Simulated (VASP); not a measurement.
OSZICAR of a VASP run on ZrO$_{2}$ (fluorite):

### OSZICAR
```
       N       E                     dE             d eps       ncg     rms          rms(c)
DAV:   1     0.192322947081E+03    0.19232E+03   -0.14990E+04   928   0.156E+03
DAV:   2    -0.273165863496E+02   -0.21964E+03   -0.21642E+03  1224   0.392E+02
DAV:   3    -0.344444689770E+02   -0.71279E+01   -0.71223E+01  1408   0.729E+01
DAV:   4    -0.346048072573E+02   -0.16034E+00   -0.16032E+00  1232   0.829E+00
DAV:   5    -0.346076197499E+02   -0.28125E-02   -0.28125E-02  1272   0.904E-01    0.283E+01
DAV:   6    -0.284241498656E+02    0.61835E+01   -0.34057E+01  1000   0.475E+01    0.116E+01
DAV:   7    -0.284195340215E+02    0.46158E-02   -0.12818E+00  1328   0.922E+00    0.716E+00
DAV:   8    -0.284029705033E+02    0.16564E-01   -0.14184E-01  1232   0.410E+00    0.456E-01
DAV:   9    -0.284022695359E+02    0.70097E-03   -0.22213E-02  1152   0.100E+00    0.278E-01
DAV:  10    -0.284031164098E+02   -0.84687E-03   -0.59570E-03  1016   0.762E-01    0.181E-01
DAV:  11    -0.284030837940E+02    0.32616E-04   -0.17549E-03  1200   0.366E-01    0.147E-01
DAV:  12    -0.284030420259E+02    0.41768E-04   -0.23722E-04  1016   0.131E-01    0.760E-03
DAV:  13    -0.284030431718E+02   -0.11459E-05   -0.19687E-05  1184   0.329E-02    0.544E-03
DAV:  14    -0.284030432993E+02   -0.12753E-06   -0.21080E-06  1192   0.103E-02    0.665E-03
DAV:  15    -0.284030431641E+02    0.13529E-06   -0.17326E-07   984   0.423E-03    0.890E-04
DAV:  16    -0.284030431471E+02    0.16967E-07   -0.12192E-08   616   0.996E-04
   1 F= -.29082148E+02 E0= -.29082148E+02  d E =-.993267E-21
```

Q: Which electronic solver shows in the log?

A: It is blocked Davidson (ALGO = Normal, or the opening steps of other solvers). The INCAR had ALGO = Normal.

Q: Can the final energy be trusted as converged?

A: Self-consistency was reached. It stopped with EDIFF = 1E-7, NELM = 100 (PBE GGA with D4 dispersion, plane waves, VASP's PBE PAW potentials (set 64)).

The compound is ZrO2 in the fluorite structure, the high-temperature cubic form, which is unstable at 0 K; the monoclinic form is the stable one. This cell is one point of a volume scan, at 0.94 of the reference volume.
